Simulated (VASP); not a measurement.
Level of theory: PBE GGA with D3 dispersion (Becke-Johnson damping), VASP's PBE PAW potentials (set 64) (plane waves; VASP).

VASP ran on this input.

### INCAR
```
# general
SYSTEM =Ag2O
PREC   =Accurate
ENCUT  =520
LREAL  =.FALSE.
LASPH  =.TRUE.
ICHARG =11

# electronic loop
EDIFF  =1E-7
NELM   =100
ALGO   =Normal
LMAXMIX=4

# smearing
ISMEAR =0
SIGMA  =0.05

# functional
GGA    =PE
IVDW   =12

# output
LWAVE  =.FALSE.
LCHARG =.FALSE.
LORBIT =11
```

POSCAR:
```
Ag2O
9.4992410
  0.4999999921   0.0000000000   0.0000000000
  0.0000000000   0.4999999921   0.0000000000
  0.0000000000   0.0000000000   0.4999999921
Ag O
4 2
direct
  0.7500000000   0.2500000000   0.7500000000
  0.2500000000   0.7500000000   0.7500000000
  0.7500000000   0.7500000000   0.2500000000
  0.2500000000   0.2500000000   0.2500000000
  0.0000000000   0.0000000000   0.0000000000
  0.5000000000   0.5000000000   0.5000000000
```

### KPOINTS
```
k-points along high-symmetry lines
15
Line-mode
Reciprocal
  0.000000   0.000000   0.000000 ! GAMMA
  0.000000   0.500000   0.000000 ! X

  0.000000   0.500000   0.000000 ! X
  0.500000   0.500000   0.000000 ! M

  0.500000   0.500000   0.000000 ! M
  0.000000   0.000000   0.000000 ! GAMMA

  0.000000   0.000000   0.000000 ! GAMMA
  0.500000   0.500000   0.500000 ! R

  0.500000   0.500000   0.500000 ! R
  0.000000   0.500000   0.000000 ! X

  0.500000   0.500000   0.500000 ! R
  0.500000   0.500000   0.000000 ! M
```

POTCAR, in this order: Ag O (PBE.64 set). Program: vasp_std. Read from the step before: CHGCAR.

The run wrote:

### OUTCAR
```
 ion  position               nearest neighbor table
   1  0.750  0.250  0.750-   5 2.06   6 2.06   4 3.36   2 3.36   3 3.36   3 3.36   4 3.36   2 3.36
                             3 3.36   3 3.36   2 3.36   4 3.36   4 3.36   2 3.36
   2  0.250  0.750  0.750-   5 2.06   6 2.06   4 3.36   1 3.36   3 3.36   3 3.36   4 3.36   1 3.36
                             4 3.36   4 3.36   1 3.36   3 3.36   3 3.36   1 3.36
   3  0.750  0.750  0.250-   5 2.06   6 2.06   4 3.36   1 3.36   2 3.36   1 3.36   2 3.36   1 3.36
                             4 3.36   1 3.36   2 3.36   4 3.36   2 3.36   4 3.36
   4  0.250  0.250  0.250-   5 2.06   6 2.06   3 3.36   1 3.36   2 3.36   1 3.36   2 3.36   2 3.36
                             3 3.36   2 3.36   1 3.36   3 3.36   1 3.36   3 3.36
   5  0.000  0.000  0.000-   1 2.06   2 2.06   3 2.06   4 2.06
   6  0.500  0.500  0.500-   1 2.06   2 2.06   3 2.06   4 2.06
  LATTYP: Found a simple cubic cell.
 ALAT       =     4.7496204246
 Subroutine PRICEL returns:
 Original cell was already a primitive cell.
 Subroutine GETGRP returns: Found 48 space group operations
The static configuration has the point symmetry T_d .
 The point group associated with its full space group is O_h .
The dynamic configuration has the point symmetry T_d .
 Subroutine INISYM returns: Found 48 space group operations
   k-points           NKPTS =     90   k-points in BZ     NKDIM =     90   number of bands    NBANDS=     33
   number of dos      NEDOS =    301   number of ions     NIONS =      6
   total plane-waves  NPLWV =  46656
   dimension x,y,z NGX =    36 NGY =   36 NGZ =   36
   dimension x,y,z NGXF=    72 NGYF=   72 NGZF=   72
...
```

File OSZICAR:
```
       N       E                     dE             d eps       ncg     rms          rms(c)
DAV:   1     0.374210060707E+03    0.37421E+03   -0.29163E+04  5940   0.164E+03
DAV:   2    -0.195084517934E+01   -0.37616E+03   -0.36582E+03  6585   0.360E+02
DAV:   3    -0.206068349584E+02   -0.18656E+02   -0.18337E+02  6903   0.769E+01
DAV:   4    -0.208620399349E+02   -0.25520E+00   -0.25473E+00  6428   0.956E+00
DAV:   5    -0.208648169616E+02   -0.27770E-02   -0.27763E-02  6839   0.954E-01
DAV:   6    -0.208648738702E+02   -0.56909E-04   -0.56894E-04  6700   0.132E-01
DAV:   7    -0.208648755292E+02   -0.16590E-05   -0.16592E-05  6940   0.208E-02
DAV:   8    -0.208648755880E+02   -0.58764E-07   -0.58584E-07  5914   0.367E-03
   1 F= -.22758969E+02 E0= -.22756180E+02  d E =-.557852E-02
```

File OUTCAR:
```
 val. band max:        4.4821848128   @ k =   0.0000   0.0357   0.0000

 cond. band min:       4.4982788218   @ k =   0.0357   0.0357   0.0000



 k-point     1 :       0.0000    0.0000    0.0000
  band No.  band energies     occupation
      1     -14.2807      2.00000
      2     -13.6272      2.00000
      3      -2.2478      2.00000
      4      -2.2478      2.00000
      5      -2.2478      2.00000
      6      -0.0616      2.00000
      7       0.2568      2.00000
      8       0.2568      2.00000
      9       0.4635      2.00000
     10       0.4635      2.00000
     11       0.4635      2.00000
     12       0.8589      2.00000
     13       0.8589      2.00000
     14       0.8589      2.00000
     15       1.3373      2.00000
     16       1.3373      2.00000
     17       1.5004      2.00000
     18       1.5004      2.00000
     19       1.5004      2.00000
     20       1.6973      2.00000
     21       1.6973      2.00000
     22       1.6973      2.00000
     23       1.8552      2.00000
     24       1.8552      2.00000
     25       1.8552      2.00000
     26       4.4605      1.52765
     27       4.4605      1.52765
     28       4.4605      1.52765
     29       4.4660      1.42690
     30       6.5530      0.00000
     31       6.5530      0.00000
     32      11.6676      0.00000
     33      11.6676      0.00000

 k-point     2 :       0.0000    0.0357    0.0000
  band No.  band energies     occupation
      1     -14.2789      2.00000
      2     -13.6294      2.00000
      3      -2.2436      2.00000
      4      -2.2436      2.00000
      5      -2.2419      2.00000
      6      -0.0558      2.00000
      7       0.2486      2.00000
      8       0.2600      2.00000
      9       0.4393      2.00000
     10       0.4393      2.00000
     11       0.4652      2.00000
     12       0.8490      2.00000
     13       0.8615      2.00000
     14       0.8615      2.00000
     15       1.3384      2.00000
     16       1.3441      2.00000
...
```

The density is held fixed in this step, so its total energy and stress have no physical meaning.

The compound is Ag2O in the cuprite structure. It was relaxed first.
